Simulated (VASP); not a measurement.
K2S (antifluorite) is relaxed at rising pressure, each step from the one before. Symmetry mostly holds the structure type, and other phases were not tried. The mesh follows the cell, and a change of mesh leaves a small step in the series.

Data:

```cif
data_K2S
_chemical_formula_sum 'K2 S1'
_space_group_name_H-M_alt 'P 1'
_space_group_IT_number 1
_cell_length_a 5.09440
_cell_length_b 5.09440
_cell_length_c 5.09440
_cell_angle_alpha 60.000
_cell_angle_beta 60.000
_cell_angle_gamma 60.000
loop_
_space_group_symop_operation_xyz
  'x, y, z'
loop_
_atom_site_label
_atom_site_type_symbol
_atom_site_fract_x
_atom_site_fract_y
_atom_site_fract_z
_atom_site_occupancy
K1 K 0.25000 0.25000 0.25000 1
K2 K 0.75000 0.75000 0.75000 1
S1 S 0.00000 0.00000 0.00000 1
```

Computed with LDA (Ceperley-Alder, Perdew-Zunger), VASP's LDA PAW potentials (set 64) (plane waves; VASP 6.6.1). Run with 500 eV cut-off, 5×5×5 Γ-centred mesh, Gaussian smearing of 0.050 eV, potentials K_sv S.

```
P (GPa)  V (Å³/atom)  H − H(0) (eV/atom)  space group  k-mesh
-------  -----------  ------------------  -----------  ------
0              31.16               0.000        Fm-3m   5×5×5
5                [?]                 [?]        Fm-3m   6×6×6
10             24.32               1.689        Fm-3m   6×6×6
20             21.39               3.108        Fm-3m   6×6×6
30               [?]                 [?]        Fm-3m   6×6×6
45             17.69               6.122        Fm-3m   7×7×7
```

**Question.** Complete the blanks.

**Answer.** 
- 5, V (Å³/atom): 26.74
- 5, H − H(0) (eV/atom): 0.894
- 30, V (Å³/atom): 19.57
- 30, H − H(0) (eV/atom): 4.384

Pressures at which the relaxation failed are left out.

The compound is K2S in the antifluorite structure.
